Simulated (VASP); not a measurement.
# SiH₃F: constrained molecular dynamics

SiH₃F, molecule in box, 5 atoms in the cell. PBE, constrained or biased molecular dynamics; PAW potentials F, Si, H (PBE set).

Held coordinates: R 2 4.

## Input

INCAR:
```
PREC = Normal
EDIFF = 1E-5
LREAL = False
ALGO = Normal
NELMIN = 4
ISYM = 0
LWAVE = False
LCHARG = False
IBRION = 0
ISIF = 2
TEBEG = 350
POTIM = 1.0
RANDOM_SEED = 862497 0 0
ENCUT = 400
ISMEAR = 0
SIGMA = 0.02
MDALGO = 2
SMASS = 0
LBLUEOUT = True
NSW = 40
```

KPOINTS:
```
k-points
0
Gamma
  1 1 1
```

ICONST:
```
R 2 4 0
R 2 1 7
A 4 2 1 7
M 2 4 1 7
P 2 4 2 1 7
W 2 4 1.78 9 14 7
cX 2 7
X 4 7
```

POSCAR:
```
SiH3F
1.0
    8.5000000000      0.0000000000      0.0000000000
    0.0000000000      8.5000000000      0.0000000000
    0.0000000000      0.0000000000      8.5000000000
F Si H
1 1 3
Direct
    0.3732294100      0.5205941200      0.6353941200
    0.5282764700      0.4991705900      0.5308411800
    0.4799117700      0.4787823500      0.3646058800
    0.6136058800      0.3581588300      0.5875823500
    0.6267705900      0.6418411700      0.5489705800
```

Commands:
```
cat potpaw_PBE.64/F/POTCAR potpaw_PBE.64/Si/POTCAR potpaw_PBE.64/H/POTCAR > POTCAR
mpirun -np 1 vasp_gam > vasp.out
```

## Result

- Mean force dA/dxi (eV per unit): -0.18

The thermostat is set to 350 K; after its first fifth the run averages 406 K.

The constraints are off by 4.8e-06 at most, with SHAKETOL = 1e-05.

ICONST:
```
R 2 4 0
R 2 1 7
A 4 2 1 7
M 2 4 1 7
P 2 4 2 1 7
W 2 4 1.78 9 14 7
cX 2 7
X 4 7
```

REPORT:
```
MDALGO =   2
               SCALING =       0
                 CNEXP =     9.000   14.000
           EQUI_REGIME =      0
          SHAKEMAXITER =      1000
              SHAKETOL =   0.100000E-04
          SHAKETOLSOFT =   0.100000E-04
              SHAKESCA =    2.00000000
           RANDOM_SEED =            862497                0                0

   original number of atomic DOF:         12
   number of independent constraints:      1
   number of active DOF:                  11

========================================
         MD step No.       1
========================================

  Atomic velocities initialized by STEP_tb

  >Monit_coord
   mc> R          1.59994
   mc> A          1.89071
   mc> M          0.90334
   mc> P          0.92607
   mc> W          0.87525
   mc> cX         4.49035
   mc> X          0.61361

  SHAKE converged in   10 steps

  >Const_coord
   cc> R    1.48166   1.48166 -0.295606E-05

  >Blue_moon
        lambda        |z|^(-1/2)    GkT           |z|^(-1/2)*(lambda+GkT)
   b_m>  0.151216E+00  0.982659E+00 -0.261110E-14  0.148593E+00

  >Energies
                    E_tot             E_pot             E_kin               EPS                ES
[... 57 lines left out ...]
   mc> M          1.01246
   mc> P          0.91331
   mc> W          0.87525
   mc> cX         4.47952
   mc> X          0.61419

  SHAKE converged in   10 steps

  >Const_coord
   cc> R    1.48166   1.48166  0.370870E-05

  >Blue_moon
        lambda        |z|^(-1/2)    GkT           |z|^(-1/2)*(lambda+GkT)
   b_m> -0.189703E+00  0.982659E+00 -0.596826E-14 -0.186414E+00

  >Energies
                    E_tot             E_pot             E_kin               EPS                ES
   e_b>   -0.20862393E+02   -0.20883959E+02    0.20670003E+00    0.22498390E-01   -0.20727249E+00

  >Temperature
               T_sim     T_inst
   tmprt>    350.000    436.116

  >Thermostat:
           s(n+1) sdot(n+1)      s(n)   sdot(n)        Qs
   s_b>  -0.58481   0.04071  -0.62475   0.03916   0.00392

           RANDOM_SEED =            862497               30                0
```

Limits: the run is only 0.04 ps long, so its averages are rough.

VASP 6.6.1 took 120 s on 1 core (Intel Xeon Platinum 8124M @ 3.00GHz (Skylake/Cascade Lake)), a shared host.
